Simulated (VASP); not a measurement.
Be2C (antifluorite) is relaxed at rising pressure, each step from the one before. Symmetry mostly holds the structure type, and other phases were not tried. The k-mesh is the same at every pressure.

Input:

```xyz
3
Lattice="0.0000 2.1585 2.1585 2.1585 0.0000 2.1585 2.1585 2.1585 0.0000" Properties=species:S:1:pos:R:3 pbc="T T T"
Be     1.0793     1.0793     1.0793
Be     3.2378     3.2378     3.2378
C      0.0000     0.0000     0.0000
```

Level of theory: PBEsol GGA, VASP's PBE PAW potentials (set 64) (plane waves; VASP 6.6.1). Settings: 620 eV cut-off, 9×9×9 Γ-centred mesh, Gaussian smearing of 0.050 eV, potentials Be C.

| P (GPa) | V (Å³/atom) | H − H(0) (eV/atom) | space group | k-mesh |
|---|---|---|---|---|
| 0 | 6.70 | 0.000 | Fm-3m | 9×9×9 |
| 5 | 6.54 | 0.207 | Fm-3m | 9×9×9 |
| 10 | ___ | ___ | Fm-3m | 9×9×9 |
| 20 | 6.15 | 0.800 | Fm-3m | 9×9×9 |
| 30 | ___ | ___ | Fm-3m | 9×9×9 |
| 45 | 5.68 | 1.722 | Fm-3m | 9×9×9 |

Problem. What belongs in the gaps?

Solution. 
- 30, V (Å³/atom): 5.94
- 30, H − H(0) (eV/atom): 1.178
- 10, V (Å³/atom): 6.40
- 10, H − H(0) (eV/atom): 0.409

Pressures at which the relaxation failed are left out.

The compound is Be2C in the antifluorite structure.
